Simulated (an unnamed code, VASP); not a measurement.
CsLi2 in VASP and in the unnamed code

The input INCAR:

```
PREC = Accurate ; ENCUT = 600
EDIFF = 1E-7 ; ISMEAR = -1
SIGMA = 0.05 ; LREAL = False
LASPH = True ; NELM = 80
ALGO = Normal ; ISIF = 3
LWAVE = False ; LCHARG = False
GGA = PE ; IBRION = 2
NSW = 40 ; EDIFFG = -0.01
```

KPOINTS

```
regular mesh
0
Gamma
  8 8 3
```

POSCAR

```
CsLi2
1.0
    3.9663300000      0.0000000000      0.0000000000
   -1.9831700000      3.4349500000      0.0000000000
    0.0000000000      0.0000000000     10.0283800000
Cs Li
1 2
Direct
    0.0000000000      0.0000000000      0.0000000000
    0.3333300000      0.6666700000      0.3486300000
    0.3333300000      0.6666700000      0.6513700000
```

File input.yaml:

```yaml
crystal:
  lattice:
    - [3.96633, 0.0, 0.0]
    - [-1.98317, 3.43495, 0.0]
    - [0.0, 0.0, 10.02838]
  atoms:
    - { symbol: Cs, position: [0.0, 0.0, 0.0] }
    - { symbol: Li, position: [0.33333, 0.66667, 0.34863] }
    - { symbol: Li, position: [0.33333, 0.66667, 0.65137] }
hamiltonian:
  xc: pbe
  pseudopotentials: { kind: paw }
kpoints:
  mp_grid: { grid: [8, 8, 3] }
scf:
  occupations: { method: fermi_dirac, width: 0.05 }
output:
  forces: true
  stress: true
  eigenvalues: true
  write_density: true
  write_potential: true
  elf: true
  volumetric_format: npy
relax:
  f_tol: 0.01
  max_steps: 40
  cell: { stress_tol: 0.05 }
```

The cell was built by a generator and needn't be a form met in nature.

Alike in both runs: task relaxation of cell and atoms; functional PBE; k mesh 8 × 8 × 3; occupations fermi-dirac, width 0.05 eV; no spin polarisation.

```csv
,VASP,unnamed code
version,VASP 6.6.1,unnamed code
potentials or method,"VASP PAW PBE potentials, release 64 (Cs_sv, Li_sv)",unnamed-code PAW
plane-wave cutoff (eV),600,420
valence electrons in the cell,15,15
```

```csv
,VASP,unnamed code,unnamed code less VASP
"gap on the k mesh at the Fermi level, each at its own relaxed structure (eV)",none,none,-
relaxed volume (Å³/atom),45.16,45.48,+0.319
relaxed cell length with the largest relative difference (Å),3.969,3.981,+0.0117
```

A gap of «none» marks a metal or a gap that the smearing closes.

Caveats: the cutoff is under 1.25 times the usual one of these potentials, so pressure, stress and relaxed cells hold a basis-set (Pulay) error (VASP); the plane-wave basis is chosen anew once the cell has moved, so the energies of steps on either side of that aren't comparable (unnamed code). Spin-orbit coupling is left out, which matters for the levels of Cs.

Cost of the runs:

- unnamed code: 8.4 s of wall time on 2 threads of an Arm Neoverse V2, started by `dft run input.yaml --threads 2 --pin off --max-ram 5632MiB --backend cpu --events-out ev --progress --plain --runs-dir out`.

Each time is that of a single run on a host shared with other jobs, which can slow it. The unnamed code's time covers its whole relaxation, of 4 steps. The unnamed code was a development build.
